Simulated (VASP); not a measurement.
# CsBi (Pm-3m) in VASP: further runs

The runs below take CsBi through single point, relaxation of cell and atoms, with PBE.

Everything below comes from runs of VASP 6.6.1. Logs are shortened: lines on timing, memory, paths and dates and some standing lists are left out, and cuts for length are marked.

## Step 1: The cell of the first run

It takes space group Pm-3m (No. 221, cubic). The conventional cell has a = 4.571 Å, b = 4.571 Å, c = 4.571 Å, α = 90.00°, β = 90.00°, γ = 90.00°. Within 5.2 Å of Cs (site symmetry m-3m) lie 8 Bi at 3.96 Å and 6 Cs at 4.57 Å. Bi (site symmetry m-3m) has 8 Cs at 3.96 Å and 6 Bi at 4.57 Å within 5.2 Å.

The cell was generated, and may not be a known phase.

## Step 2: Single point, PBE

Input file INCAR:

```
SYSTEM = CsBi
ALGO     = Normal         ! electronic algorithm
EDIFF    = 1E-6           ! SCF threshold, eV
ENCUT    = 520            ! plane-wave cutoff, eV
GGA      = PE             ! functional
ISIF     = 2              ! what is computed and relaxed
ISMEAR   = 0              ! smearing method
LASPH    = .True.         ! aspherical terms in the spheres
LCHARG   = .True.         ! write CHGCAR
LELF     = .True.         ! ELF
LREAL    = .False.        ! projectors in reciprocal space
LVHAR    = .True.       
LWAVE    = .False.        ! write WAVECAR
NBANDS   = 19             ! bands
NELM     = 100            ! most SCF steps
PREC     = Accurate       ! precision mode
SIGMA    = 0.1            ! smearing width, eV
```

Input file KPOINTS:

```
k-points
0
Gamma
  12 12 12
  0 0 0
```

Input file POSCAR:

```
CsBi
1.0
    4.5712385392      0.0000000000      0.0000000000
    0.0000000000      4.5712385392      0.0000000000
    0.0000000000      0.0000000000      4.5712385392
Cs Bi
1 1
Direct
    0.0000000000      0.0000000000      0.0000000000
    0.5000000000      0.5000000000      0.5000000000
```

Potentials or basis: VASP PAW PBE potentials, release 64 (Cs_sv, Bi_d).

The run is started by

```
$ cat potpaw_PBE.64/Cs_sv/POTCAR potpaw_PBE.64/Bi_d/POTCAR > POTCAR
$ mpirun -np 1 vasp_std > vasp.out
```

OUTCAR:

```text
SYSTEM = CsBi
   EDIFF = 1E-6
   ENCUT = 520
   GGA = PE
   ISIF = 2
   ISMEAR = 0
   LASPH = .True.
   LREAL = .False.
   NELM = 100
   PREC = Accurate

 ion  position               nearest neighbor table
   1  0.000  0.000  0.000-
   2  0.500  0.500  0.500-

  LATTYP: Found a simple cubic cell.
 ALAT       =     4.5712385392

  Lattice vectors:

 A1 = (   4.5712385392,   0.0000000000,   0.0000000000)
 A2 = (   0.0000000000,   4.5712385392,   0.0000000000)
 A3 = (   0.0000000000,   0.0000000000,   4.5712385392)

Analysis of symmetry for initial positions (statically):
=====================================================================
 Subroutine PRICEL returns:
 Original cell was already a primitive cell.

 Routine SETGRP: Setting up the symmetry group for a
 simple cubic supercell.

 Subroutine GETGRP returns: Found 48 space group operations
 (whereof 48 operations were pure point group operations)
 out of a pool of 48 trial point group operations.

The static configuration has the point symmetry O_h .

Analysis of symmetry for dynamics (positions and initial velocities):
=====================================================================
 Subroutine PRICEL returns:
 Original cell was already a primitive cell.

 Routine SETGRP: Setting up the symmetry group for a
 simple cubic supercell.

 Subroutine GETGRP returns: Found 48 space group operations
 (whereof 48 operations were pure point group operations)
 out of a pool of 48 trial point group operations.

The dynamic configuration has the point symmetry O_h .

 Subroutine INISYM returns: Found 48 space group operations
 (whereof 48 operations are pure point group operations),
 and found     1 'primitive' translations

----------------------------------------------------------------------------------------

                                     Primitive cell

  volume of cell :      95.5216

  direct lattice vectors                    reciprocal lattice vectors
     4.571238539  0.000000000  0.000000000     0.218759094  0.000000000  0.000000000
     0.000000000  4.571238539  0.000000000     0.000000000  0.218759094  0.000000000
     0.000000000  0.000000000  4.571238539     0.000000000  0.000000000  0.218759094

  length of vectors
     4.571238539  4.571238539  4.571238539     0.218759094  0.218759094  0.218759094

  position of ions in fractional coordinates (direct lattice)
     0.000000000  0.000000000  0.000000000
     0.500000000  0.500000000  0.500000000

  ion indices of the primitive-cell ions
   primitive index   ion index
                 1           1
                 2           2

----------------------------------------------------------------------------------------

 KPOINTS: k-points

Automatic generation of k-mesh.
 Grid dimensions read from file:
 generate k-points for:   12   12   12

 Generating k-lattice:

  Cartesian coordinates                     Fractional coordinates (reciprocal lattice)
     0.018229924  0.000000000  0.000000000     0.083333333  0.000000000  0.000000000
     0.000000000  0.018229924  0.000000000     0.000000000  0.083333333  0.000000000
     0.000000000  0.000000000  0.018229924     0.000000000  0.000000000  0.083333333

  Length of vectors
     0.018229924  0.018229924  0.018229924

  Shift w.r.t. Gamma in fractional coordinates (k-lattice)
     0.000000000  0.000000000  0.000000000

 Subroutine IBZKPT returns following result:
 ===========================================

 Found     84 irreducible k-points:

 Following reciprocal coordinates:
            Coordinates               Weight
  0.000000  0.000000  0.000000      1.000000
  0.083333  0.000000  0.000000      6.000000
  0.166667  0.000000  0.000000      6.000000
  0.250000  0.000000  0.000000      6.000000
  0.333333  0.000000  0.000000      6.000000
  0.416667  0.000000  0.000000      6.000000
[... 16 lines left out ...]
  0.333333  0.333333  0.000000     12.000000
  0.416667  0.333333  0.000000     24.000000
 [... further k-points ...]
   k-points           NKPTS =     84   k-points in BZ     NKDIM =     84   number of bands    NBANDS=     19
   number of dos      NEDOS =    301   number of ions     NIONS =      2
   total plane-waves  NPLWV =  46656
   dimension x,y,z NGX =    36 NGY =   36 NGZ =   36
   dimension x,y,z NGXF=    72 NGYF=   72 NGZF=   72
   ions per type =               1   1
   NGX,Y,Z   is equivalent  to a cutoff of  13.09, 13.09, 13.09 a.u.
   NGXF,Y,Z  is equivalent  to a cutoff of  26.18, 26.18, 26.18 a.u.
 SYSTEM =  CsBi
   PREC   = accura    normal or accurate (medium, high low for compatibility)
   ISTART =      0    job   : 0-new  1-cont  2-samecut
   ICHARG =      2    charge: 1-file 2-atom 10-const
   ISPIN  =      1    spin polarized calculation?
   LNONCOLLINEAR =      F non collinear calculations
   LSORBIT =      F    spin-orbit coupling
   LASPH  =      T    aspherical Exc in radial PAW
   ENCUT  =  520.0 eV  38.22 Ry    6.18 a.u.   8.50  8.50  8.50*2*pi/ulx,y,z
   NELM   =    100;   NELMIN=  2; NELMDL= -5     # of ELM steps
   EDIFF  = 0.1E-05   stopping-criterion for ELM
   LREAL  =      F    real-space projection
   EDIFFG = 0.1E-04   stopping-criterion for IOM
   NSW    =      0    number of steps for IOM
   IBRION =     -1    ionic relax: 0-MD 1-quasi-New 2-CG
   NFREE  =      0    steps in history (QN), initial steepest desc. (CG)
   ISIF   =      2    stress and relaxation
   ISYM   =      2    0-nonsym 1-usesym 2-fastsym
   POTIM  = 0.5000    time-step for ionic-motion
   TEBEG  =    0.0;   TEEND  =   0.0 temperature during run
   PSTRESS=    0.0 pullay stress
   NELECT =      24.0000    total number of electrons
   NUPDOWN=      -1.0000    fix difference up-down
   EMIN   =  10.00;   EMAX   =-10.00  energy-range for DOS
   EFERMI =   0.00;   METHOD = LEGACY
   ISMEAR =     0;   SIGMA  =   0.10  broadening in eV -4-tet -1-fermi 0-gaus
   EFERMI_NEDOS =   21; number of points for ismear=-14 and -15
   IALGO  =     38    algorithm
   IMIX   =      4    mixing-type and parameters
     AMIX     =   0.40;   BMIX     =  1.00
     AMIX_MAG =   1.60;   BMIX_MAG =  1.00
  volume/ion in A,a.u.               =      47.76       322.31
  Fermi-wavevector in a.u.,A,eV,Ry     =   1.033026  1.952137 14.519365  1.067143
  Thomas-Fermi vector in A             =   2.167253
   LORBIT       =      0    0 simple, 1 ext, 2 COOP (PROOUT), +10 PAW based schemes
   GGA     = PE    functional components
   LHFCALC =     F    Hartree Fock is set to
   AEXX    =    0.0000 exact exchange contribution
   IVDW    =     0    specifies the selected vdW correction
   LEPSILON=     F    determine dielectric tensor
   LRPA    =     F    only Hartree local field effects (RPA)
 non-spin polarized calculation
 Gauss-broadening in eV      SIGMA  =   0.10
  energy-cutoff  :      520.00
  volume of cell :       95.52
 maximum number of plane-waves:      2612
 NGX is ok and might be reduce to    36
   NGX = 17   NGY = 17   NGZ = 17

 number of electron      24.0000011 magnetization

 Free energy of the ion-electron system (eV)
  ---------------------------------------------------
  ext. energy  EPLUGINS =         0.00000000
  ---------------------------------------------------
  free energy    TOTEN  =        -4.66557596 eV

  energy without entropy =       -4.65111099  energy(sigma->0) =       -4.65834347

 E-fermi :   2.6066     XC(G=0):  -8.1986

 val. band max:        2.6057453935   @ k =   0.5000   0.1667   0.0000
 cond. band min:       2.6429076421   @ k =   0.3333   0.2500   0.1667
 fundamental gap:      0.0371622485
 Fermi energy:         2.6065996131

 k-point     1 :       0.0000    0.0000    0.0000
  band No.  band energies     occupation
      1     -19.5958      2.00000
      2     -19.5958      2.00000
      3     -19.5958      2.00000
      4     -19.5886      2.00000
      5     -19.5886      2.00000
      6     -19.1004      2.00000
[... 11 lines left out ...]
     18       9.0055      0.00000
     19       9.0055      0.00000

 k-point     2 :       0.0833    0.0000    0.0000
  band No.  band energies     occupation
      1     -19.5959      2.00000
      2     -19.5959      2.00000
      3     -19.5958      2.00000
      4     -19.5885      2.00000
      5     -19.5881      2.00000
      6     -19.0986      2.00000
[... 11 lines left out ...]
     18       8.9872      0.00000
     19       9.0264      0.00000

 k-point     3 :       0.1667    0.0000    0.0000
  band No.  band energies     occupation
      1     -19.5963      2.00000
      2     -19.5963      2.00000
      3     -19.5957      2.00000
      4     -19.5885      2.00000
      5     -19.5867      2.00000
      6     -19.0939      2.00000
[... 11 lines left out ...]
     18       8.9714      0.00000
     19       9.0856      0.00000

 k-point     4 :       0.2500    0.0000    0.0000
  band No.  band energies     occupation
      1     -19.5968      2.00000
      2     -19.5968      2.00000
      3     -19.5957      2.00000
      4     -19.5885      2.00000
      5     -19.5848      2.00000
      6     -19.0873      2.00000
[... 11 lines left out ...]
     18       9.0257      0.00000
     19       9.1728      0.00000

 k-point     5 :       0.3333    0.0000    0.0000
  band No.  band energies     occupation
      1     -19.5974      2.00000
      2     -19.5974      2.00000
      3     -19.5957      2.00000
      4     -19.5884      2.00000
      5     -19.5829      2.00000
      6     -19.0807      2.00000
[... 11 lines left out ...]
     18       9.1862      0.00000
     19       9.1891      0.00000
[... 334 lines left out ...]
      2     -19.5976      2.00000
      3     -19.5966      2.00000
      4     -19.5860      2.00000
      5     -19.5800      2.00000
      6     -19.0594      2.00000
[... 11 lines left out ...]
     18       8.5141      0.00000
     19       9.5996      0.00000

 k-point    22 :       0.5000    0.2500    0.0000
  band No.  band energies     occupation
      1     -19.6033      2.00000
      2     -19.5977      2.00000
      3     -19.5966      2.00000
      4     -19.5860      2.00000
      5     -19.5795      2.00000
      6     -19.0573      2.00000
[... 11 lines left out ...]
     18       8.4294      0.00000
     19       9.7789      0.00000

 k-point    23 :       0.3333    0.3333    0.0000
  band No.  band energies     occupation
      1     -19.6038      2.00000
      2     -19.5972      2.00000
      3     -19.5971      2.00000
      4     -19.5856      2.00000
      5     -19.5799      2.00000
      6     -19.0569      2.00000
[... 11 lines left out ...]
     18       8.6255      0.00000
     19       9.1609      0.00000

 k-point    24 :       0.4167    0.3333    0.0000
  band No.  band energies     occupation
      1     -19.6053      2.00000
      2     -19.5975      2.00000
      3     -19.5971      2.00000
      4     -19.5852      2.00000
      5     -19.5788      2.00000
      6     -19.0511      2.00000
[... 11 lines left out ...]
     18       8.9067      0.00000
     19       9.6527      0.00000

 [... further k-points ...]

------------------------ aborting loop because EDIFF is reached ----------------------------------------

  FORCE on cell =-STRESS in cart. coord.  units (eV):
  Direction    XX          YY          ZZ          XY          YZ          ZX
  --------------------------------------------------------------------------------------
  -------------------------------------------------------------------------------------
  Total        0.0051518      0.0051518      0.0051518      0.0000000      0.0000000     -0.0000000
  in kB        0.0864109      0.0864109      0.0864109      0.0000000      0.0000000     -0.0000000
  external PRESSURE =       0.0864109 kB  Pullay stress =       0.0000000 kB

 VOLUME and BASIS-vectors are now :
 -----------------------------------------------------------------------------
  energy-cutoff  :      520.00
  volume of cell :       95.52
      direct lattice vectors                 reciprocal lattice vectors
     4.571238539  0.000000000  0.000000000     0.218759094  0.000000000  0.000000000
     0.000000000  4.571238539  0.000000000     0.000000000  0.218759094  0.000000000
     0.000000000  0.000000000  4.571238539     0.000000000  0.000000000  0.218759094

 POSITION                                       TOTAL-FORCE (eV/Angst)
 -----------------------------------------------------------------------------------
      0.00000      0.00000      0.00000         0.000000      0.000000      0.000000
      2.28562      2.28562      2.28562         0.000000      0.000000      0.000000
 -----------------------------------------------------------------------------------
    total drift:                                0.000000      0.000000      0.000000

  FREE ENERGIE OF THE ION-ELECTRON SYSTEM (eV)
  ---------------------------------------------------
  free  energy   TOTEN  =        -4.6655759561 eV

  energy  without entropy=       -4.6511109927  energy(sigma->0) =       -4.65834347
```

Wall time 36 s (1 thread of Intel Xeon 6975P-C (Granite Rapids), shared host); peak memory 0.3 GiB.

What came out:

```
Free energy            : -4.6656 eV
Pressure               : 0.0 GPa
Band gap on the k mesh : zero (bands 12 and 13 overlap by 2.22 eV)
```

Caveat: spin-orbit coupling is left out, which moves the levels of the heavy elements.

## Step 3: Relaxation of cell and atoms, PBE

This run uses another cell than the first one, of 46.84 Å³/atom.

Input file INCAR:

```
SYSTEM = CsBi
  PREC = Accurate
  ENCUT = 600
  EDIFF = 1E-7
  ISMEAR = 0
  SIGMA = 0.1
  LREAL = .False.
  LASPH = .True.
  NELM = 100
  ALGO = Normal
  ISIF = 3
  LWAVE = .False.
  LCHARG = .False.
  GGA = PE
  IBRION = 2
  NSW = 100
  EDIFFG = -0.01
```

Input file KPOINTS:

```
Automatic mesh
0
Gamma
  12 12 12
  0 0 0
```

Input file POSCAR:

```
CsBi
1.0
    4.5417508698      0.0000000000      0.0000000000
    0.0000000000      4.5417508698      0.0000000000
    0.0000000000      0.0000000000      4.5417508698
Cs Bi
1 1
Direct
    0.0000000000      0.0000000000      0.0000000000
    0.5000000000      0.5000000000      0.5000000000
```

Potentials or basis: VASP PAW PBE potentials, release 64 (Cs_sv, Bi_d).

The run is started by

```
$ cat potpaw_PBE.64/Cs_sv/POTCAR potpaw_PBE.64/Bi_d/POTCAR > POTCAR
$ mpirun -np 1 vasp_std > vasp.out
```

Wall time 82 s (1 thread of Intel Xeon 6975P-C (Granite Rapids), shared host); peak memory 0.33 GiB.

Results (log left out):

```
Free energy                           : -4.6654 eV
Relaxed volume                        : 47.84 Å³/atom
Relaxed cell                          : a = 4.574 Å, b = 4.574 Å, c = 4.574 Å, α = 90.00°, β = 90.00°, γ = 90.00°
Space group after relaxing (to 0.1 Å) : Pm-3m (No. 221)
Energy gained by relaxing             : 0.9 meV/atom
Ionic steps                           : 3
Pressure after relaxing               : 0.0 GPa
Band gap on the k mesh                : zero (bands 12 and 13 overlap by 2.21 eV)
```

The path:
```csv
step,energy change (eV),largest force (eV/Å),pressure (GPa),volume (Å³)
1,0.0000,0.0000,0.29,93.68
2,-0.0015,0.0000,0.12,94.84
3,-0.0018,0.0000,0.00,95.68
```

Final structure:
```
Cs Bi
1.0
     4.57372    0.00000    0.00000
     0.00000    4.57372    0.00000
     0.00000    0.00000    4.57372
Cs Bi
1 1
Direct
  0.00000 0.00000 0.00000
  0.50000 0.50000 0.50000
```

Levels at points of the mesh, in eV from the Fermi level:
```csv
k point,band 9,band 10,band 11,band 12,band 13,band 14,band 15,band 16
"(0.00, 0.00, 0.00)",-8.45,-8.45,0.72,0.72,0.72,2.51,2.51,2.66
"(0.50, 0.00, 0.00)",-8.38,-8.25,-1.96,0.39,0.39,3.42,5.18,5.33
"(0.50, 0.50, 0.00)",-8.84,-8.34,-0.77,-0.77,1.02,2.60,3.57,4.65
"(0.50, 0.50, 0.50)",-8.71,-8.71,-1.49,-1.49,-1.49,5.70,5.70,5.70
```

Caveat: spin-orbit coupling is left out, which moves the levels of the heavy elements.

The gap in the log of VASP goes by the Fermi energy; the results here count the filled bands.